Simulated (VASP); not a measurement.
# Rb2TeI6 (P1) in VASP: single point with PBE

Aim: the single point of Rb2TeI6 with PBE.

Program: VASP 6.6.1. These are calculated values, not measurements. Logs are shortened: lines on timing, memory, paths and dates and some standing lists are left out, and cuts for length are marked.

### 1 The cell of the first run

The typed cell holds 9 atoms: a = 8.440 Å, b = 8.213 Å, c = 7.997 Å, α = 61.34°, β = 59.36°, γ = 59.96°.

### 2 Single point, PBE

INCAR reads:

```
SYSTEM = Rb2TeI6
  ALGO = Fast
  EDIFF = 1E-6
  ENCUT = 520
  GGA = PE
  ISIF = 2
  ISMEAR = -1
  LASPH = .TRUE.
  LCHARG = .FALSE.
  LREAL = .FALSE.
  LWAVE = .FALSE.
  NBANDS = 43
  NELM = 100
  PREC = Accurate
  SIGMA = 0.1
```

KPOINTS reads:

```
Automatic mesh
0
Gamma
  3 3 3
  0.5 0.5 0.5
```

POSCAR reads:

```
Rb2TeI6
1.0
   -0.0918530000      5.9541720000      5.9804790000
    5.6668480000     -0.0555560000      5.9441820000
    5.5273030000      5.7783290000      0.0839900000
I Rb Te
6 2 1
Direct
    0.7476260000      0.2104180000      0.2869170000
    0.2589320000      0.7786870000      0.1709940000
    0.2177120000      0.7543650000      0.7743790000
    0.7385020000      0.2658400000      0.7672340000
    0.2103790000      0.2531140000      0.7488790000
    0.7515020000      0.7174000000      0.2374290000
    0.2235300000      0.2876600000      0.1919970000
    0.7857870000      0.7524970000      0.7256510000
    0.9819330000      0.0028650000      0.0032340000
```

Potentials or basis: VASP PAW PBE potentials, release 64 (I, Rb_sv, Te).

Started as:

```bash
$ cat potpaw_PBE.64/I/POTCAR potpaw_PBE.64/Rb_sv/POTCAR potpaw_PBE.64/Te/POTCAR > POTCAR
$ mpirun -np 1 vasp_std > vasp.out
```

OUTCAR:

```text
SYSTEM = Rb2TeI6
   EDIFF = 1E-6
   ENCUT = 520
   GGA = PE
   ISIF = 2
   ISMEAR = -1
   LASPH = .TRUE.
   LREAL = .FALSE.
   NELM = 100
   PREC = Accurate

 ion  position               nearest neighbor table
   1  0.748  0.210  0.287-   9 2.78   8 3.72   7 4.01   7 4.55   8 4.57
   2  0.259  0.779  0.171-   9 2.68   3 3.47   8 4.02   7 4.11   7 4.12   8 4.19
   3  0.218  0.754  0.774-   9 2.70   2 3.47   7 3.68   8 3.87   8 4.60   7 4.61
   4  0.739  0.266  0.767-   9 2.84   7 3.90   8 4.05   8 4.19   7 4.32
   5  0.210  0.253  0.749-   9 2.84   7 3.75   8 3.86   7 4.27   8 4.51
   6  0.752  0.717  0.237-   9 3.07   7 3.76   8 3.83   8 4.21   7 4.59
   7  0.224  0.288  0.192-   3 3.68   5 3.75   6 3.76   4 3.90   1 4.01   2 4.11   2 4.12   5 4.27
                             4 4.32   1 4.55   6 4.59   3 4.61   8 5.33   8 5.65   8 5.70   8 5.78
   8  0.786  0.752  0.726-   1 3.72   6 3.83   5 3.86   3 3.87   2 4.02   4 4.05   2 4.19   4 4.19
                             6 4.21   5 4.51   1 4.57   3 4.60   7 5.33   7 5.65   7 5.70   7 5.78
   9  0.982  0.003  0.003-   2 2.68   3 2.70   1 2.78   5 2.84   4 2.84   6 3.07

  LATTYP: Found a triclinic cell.
 ALAT       =     8.2127676439
 B/A-ratio  =     1.4418255240
 C/A-ratio  =     0.9736913111
 COS(alpha) =     0.0206265040
 COS(beta)  =     0.4796436435
 COS(gamma) =     0.7264404204

  Lattice vectors:

 A1 = (  -5.6668480000,   0.0555560000,  -5.9441820000)
 A2 = (  -0.0476920000,  -0.1202870000, -11.8406710000)
 A3 = (  -5.5273030000,  -5.7783290000,  -0.0839900000)

Analysis of symmetry for initial positions (statically):
=====================================================================
 Subroutine PRICEL returns:
 Original cell was already a primitive cell.

 Routine SETGRP: Setting up the symmetry group for a
 triclinic supercell.

 Subroutine GETGRP returns: Found  1 space group operations
 (whereof  1 operations were pure point group operations)
 out of a pool of  2 trial point group operations.

The static configuration has the point symmetry C_1 .

Analysis of symmetry for dynamics (positions and initial velocities):
=====================================================================
 Subroutine PRICEL returns:
 Original cell was already a primitive cell.

 Routine SETGRP: Setting up the symmetry group for a
 triclinic supercell.

 Subroutine GETGRP returns: Found  1 space group operations
 (whereof  1 operations were pure point group operations)
 out of a pool of  2 trial point group operations.
[... 110 lines left out ...]
   ISIF   =      2    stress and relaxation
   ISYM   =      2    0-nonsym 1-usesym 2-fastsym
   POTIM  = 0.5000    time-step for ionic-motion
   TEBEG  =    0.0;   TEEND  =   0.0 temperature during run
   PSTRESS=    0.0 pullay stress
   NELECT =      66.0000    total number of electrons
   NUPDOWN=      -1.0000    fix difference up-down
   EMIN   =  10.00;   EMAX   =-10.00  energy-range for DOS
   EFERMI =   0.00;   METHOD = LEGACY
   ISMEAR =    -1;   SIGMA  =   0.10  broadening in eV -4-tet -1-fermi 0-gaus
   EFERMI_NEDOS =   21; number of points for ismear=-14 and -15
   IALGO  =     68    algorithm
   IMIX   =      4    mixing-type and parameters
     AMIX     =   0.40;   BMIX     =  1.00
     AMIX_MAG =   1.60;   BMIX_MAG =  1.00
  volume/ion in A,a.u.               =      43.73       295.14
  Fermi-wavevector in a.u.,A,eV,Ry     =   0.902747  1.705944 11.088089  0.814952
  Thomas-Fermi vector in A             =   2.025988
   LORBIT       =      0    0 simple, 1 ext, 2 COOP (PROOUT), +10 PAW based schemes
   GGA     = PE    functional components
   LHFCALC =     F    Hartree Fock is set to
   AEXX    =    0.0000 exact exchange contribution
   IVDW    =     0    specifies the selected vdW correction
   LEPSILON=     F    determine dielectric tensor
   LRPA    =     F    only Hartree local field effects (RPA)
 non-spin polarized calculation
 RMM-DIIS sequential band-by-band and
  energy-cutoff  :      520.00
  volume of cell :      393.61
 maximum number of plane-waves:     10613
 NGX is ok and might be reduce to    64
   NGX = 31   NGY = 31   NGZ = 29

 number of electron      65.9999999 magnetization

 Free energy of the ion-electron system (eV)
  ---------------------------------------------------
  ext. energy  EPLUGINS =         0.00000000
  ---------------------------------------------------
  free energy    TOTEN  =       -19.94063668 eV

  energy without entropy =      -19.94031292  energy(sigma->0) =      -19.94047480

 E-fermi :   2.6363     XC(G=0):  -7.6405

 val. band max:        1.7746149676   @ k =   0.1667   0.5000   0.5000
 cond. band min:       3.3889469617   @ k =   0.5000   0.5000   0.5000
 fundamental gap:      1.6143319941
 Fermi energy:         2.6363129689

 k-point     1 :       0.1667    0.1667    0.1667
  band No.  band energies     occupation
      1     -24.3242      2.00000
      2     -24.3112      2.00000
      3     -12.2194      2.00000
      4     -10.2137      2.00000
      5     -10.0634      2.00000
      6      -9.9708      2.00000
[... 633 lines left out ...]
     42       7.6266      0.00000
     43       7.6782      0.00000

------------------------ aborting loop because EDIFF is reached ----------------------------------------

  FORCE on cell =-STRESS in cart. coord.  units (eV):
  Direction    XX          YY          ZZ          XY          YZ          ZX
  --------------------------------------------------------------------------------------
  -------------------------------------------------------------------------------------
  Total       12.3693863     12.0736736      3.6383655      0.9143998     -0.0311455     -0.4706787
  in kB       50.3486675     49.1449911     14.8096963      3.7219964     -0.1267756     -1.9158626
  external PRESSURE =      38.1011183 kB  Pullay stress =       0.0000000 kB

 VOLUME and BASIS-vectors are now :
 -----------------------------------------------------------------------------
  energy-cutoff  :      520.00
  volume of cell :      393.61
      direct lattice vectors                 reciprocal lattice vectors
    -0.091853000  5.954172000  5.980479000    -0.087273543  0.082261607  0.083970516
     5.666848000 -0.055556000  5.944182000     0.086524024 -0.084000106  0.084959511
     5.527303000  5.778329000  0.083990000     0.090761293  0.087487841 -0.085709014

 POSITION                                       TOTAL-FORCE (eV/Angst)
 -----------------------------------------------------------------------------------
      2.70961      6.09770      5.74602         1.486859      0.105232     -0.071360
      5.33405      2.48652      6.19156         0.243553      2.888908      0.066493
      8.53510      5.72900      5.85114        -2.684734     -0.646468      0.170271
      5.67938      8.81573      6.06124         0.049191     -1.171009     -0.144329
      5.55432      5.56584      2.82562        -0.006680     -0.169289      0.945699
      5.30871      5.80666      8.77864         0.287268      0.004952      0.079473
      2.67082      2.42438      3.06285         0.036490      0.193917     -0.090565
      8.20300      8.82996      9.23331        -0.004642     -0.028359     -0.070475
     -0.05608      5.86513      5.88973         0.592694     -1.177885     -0.885206
 -----------------------------------------------------------------------------------
    total drift:                                0.000425     -0.002449      0.002193

  FREE ENERGIE OF THE ION-ELECTRON SYSTEM (eV)
  ---------------------------------------------------
  free  energy   TOTEN  =       -19.9406366785 eV

  energy  without entropy=      -19.9403129161  energy(sigma->0) =      -19.94047480
```

stdout:

```text
POSCAR found type information on POSCAR I RbTe
 POSCAR found :  3 types and       9 ions
 scaLAPACK will be used
 LDA part: xc-table for (Slater+PW92), standard interpolation
 POSCAR, INCAR and KPOINTS ok, starting setup
 FFT: planning ... GRIDC
 FFT: planning ... GRID_SOFT
 FFT: planning ... GRID
 WAVECAR not read
 entering main loop
WARNING in EDDRMM: call to ZHEGV failed, returncode =   8  4     39
WARNING in EDDRMM: call to ZHEGV failed, returncode =   6  3     26
WARNING in EDDRMM: call to ZHEGV failed, returncode =   8  4     19
WARNING in EDDRMM: call to ZHEGV failed, returncode =   6  3     28
```

Run time: 14 min. Hardware: 1 thread of Intel Xeon Platinum 8375C at 2.90GHz (Ice Lake), shared host; peak memory 0.67 GiB.

What came out:

- Free energy: -19.9406 eV
- Pressure: 3.8 GPa
- Largest force: 2.900 eV/Å
- Band gap on the k mesh: 1.61 eV (least direct gap 1.81 eV)

Forces in eV/Å, atoms in the order of the input:
```
I    1.487  0.105 -0.071
I    0.244  2.889  0.066
I   -2.685 -0.646  0.170
I    0.049 -1.171 -0.144
I   -0.007 -0.169  0.946
I    0.287  0.005  0.079
Rb   0.036  0.194 -0.091
Rb  -0.005 -0.028 -0.070
Te   0.593 -1.178 -0.885
```

Stress tensor (GPa, compression positive):
```
 5.03  0.37 -0.19
 0.37  4.91 -0.01
-0.19 -0.01  1.48
```

Levels at points of the mesh, in eV from the valence-band top:
```
           k point  band 30  band 31  band 32  band 33  band 34  band 35  band 36  band 37
(0.50, 0.50, 0.50)    -0.55    -0.43    -0.37    -0.20     1.61     2.73     3.42     4.66
```

Caveat: the cell stands under pressure; spin-orbit coupling is left out, which moves the levels of the heavy elements; a shifted mesh leaves out Γ, where band edges can lie; forces of over 1 eV/Å act on the atoms, so gaps and moduli don't describe the material at rest. A k mesh can miss the band edges.
